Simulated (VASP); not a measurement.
Computed with PBE GGA with D3 dispersion (Becke-Johnson damping), VASP's PBE PAW potentials (set 64) (plane waves; VASP).

Input for VASP

POSCAR:
```
VN
1
   -0.0000000000     2.0410360360     2.0410360360
    2.0410360360     0.0000000000     2.0410360360
    2.0410360360     2.0410360360     0.0000000000
V N
1 1
Direct
  0.0000000000   0.0000000000   0.0000000000
  0.5000000000   0.5000000000   0.5000000000
```

**INCAR**
```
# general
SYSTEM  = VN
PREC    = Accurate
ENCUT   = 520
LREAL   = .False.
LASPH   = .True.   # aspherical one-centre terms
ICHARG  = 11   # fixed density

# electronic loop
EDIFF   = 1E-7   # SCF stop (eV)
NELM    = 100   # most electronic steps
ALGO    = Normal   # blocked Davidson
LMAXMIX = 4

# smearing
ISMEAR  = 0   # Gaussian
SIGMA   = 0.05   # width (eV)

# functional
GGA     = PE   # PBE
IVDW    = 12   # D3, Becke-Johnson

# output
LWAVE   = .False.
LCHARG  = .False.
LORBIT  = 11   # lm-projected
```

File KPOINTS:
```
k-points along high-symmetry lines
15
Line-mode
Reciprocal
  0.000000   0.000000   0.000000 ! GAMMA
  0.500000   0.000000   0.500000 ! X

  0.500000   0.000000   0.500000 ! X
  0.625000   0.250000   0.625000 ! U

  0.375000   0.375000   0.750000 ! K
  0.000000   0.000000   0.000000 ! GAMMA

  0.000000   0.000000   0.000000 ! GAMMA
  0.500000   0.500000   0.500000 ! L

  0.500000   0.500000   0.500000 ! L
  0.500000   0.250000   0.750000 ! W

  0.500000   0.250000   0.750000 ! W
  0.500000   0.000000   0.500000 ! X
```

POTCAR, in this order: V_sv N (PBE.64 set). Program: vasp_std. Read from the step before: CHGCAR.

Output

File OSZICAR:
```
       N       E                     dE             d eps       ncg     rms          rms(c)
DAV:   1     0.141194155739E+03    0.14119E+03   -0.10435E+04  2348   0.161E+03
DAV:   2    -0.119464811797E+02   -0.15314E+03   -0.14758E+03  2545   0.418E+02
DAV:   3    -0.172844071271E+02   -0.53379E+01   -0.51999E+01  2480   0.808E+01
DAV:   4    -0.173612248707E+02   -0.76818E-01   -0.74065E-01  2460   0.855E+00
DAV:   5    -0.173621531657E+02   -0.92829E-03   -0.92827E-03  2510   0.893E-01
DAV:   6    -0.173621728440E+02   -0.19678E-04   -0.19680E-04  2530   0.106E-01
DAV:   7    -0.173621731260E+02   -0.28195E-06   -0.27991E-06  2438   0.139E-02
DAV:   8    -0.173621731329E+02   -0.69385E-08   -0.75471E-08  1607   0.205E-03
   1 F= -.18308263E+02 E0= -.18306586E+02  d E =-.335247E-02
```

**OUTCAR**
```
 val. band max:       11.8773014969   @ k =   0.2500   0.2500   0.2500

 cond. band min:      11.9059663611   @ k =   0.1071   0.0000   0.1071



 k-point     1 :       0.0000    0.0000    0.0000
  band No.  band energies     occupation
      1     -53.0327      2.00000
      2     -26.6499      2.00000
      3     -26.6499      2.00000
      4     -26.6499      2.00000
      5      -5.7880      2.00000
      6      10.1168      2.00000
      7      10.1168      2.00000
      8      10.1168      2.00000
      9      10.8029      2.00000
     10      10.8029      2.00000
     11      10.8029      2.00000
     12      11.9152      0.58955
     13      11.9152      0.58954

 k-point     2 :       0.0357    0.0000    0.0357
  band No.  band energies     occupation
      1     -53.0313      2.00000
      2     -26.6566      2.00000
      3     -26.6521      2.00000
      4     -26.6521      2.00000
      5      -5.7516      2.00000
      6       9.6923      2.00000
      7       9.9230      2.00000
      8       9.9230      2.00000
      9      10.7657      2.00000
     10      11.0305      2.00000
     11      11.0305      2.00000
     12      11.9271      0.38105
     13      12.3064      0.00000

 k-point     3 :       0.0714    0.0000    0.0714
  band No.  band energies     occupation
      1     -53.0272      2.00000
      2     -26.6764      2.00000
      3     -26.6588      2.00000
      4     -26.6588      2.00000
      5      -5.6449      2.00000
      6       8.8871      2.00000
      7       9.6023      2.00000
      8       9.6023      2.00000
      9      10.6577      2.00000
     10      11.4499      2.00000
     11      11.4499      2.00000
     12      11.9623      0.06126
     13      13.0099      0.00000

 k-point     4 :       0.1071    0.0000    0.1071
  band No.  band energies     occupation
      1     -53.0206      2.00000
      2     -26.7077      2.00000
      3     -26.6695      2.00000
      4     -26.6695      2.00000
...
```

The density is held fixed in this step, so its total energy and stress have no physical meaning.

The compound is VN in the rock salt structure, which distorts at low temperature. It was relaxed first. The run is not spin-polarised, so no magnetic state was tried. VASP warned that the highest band is occupied, so more bands are needed.
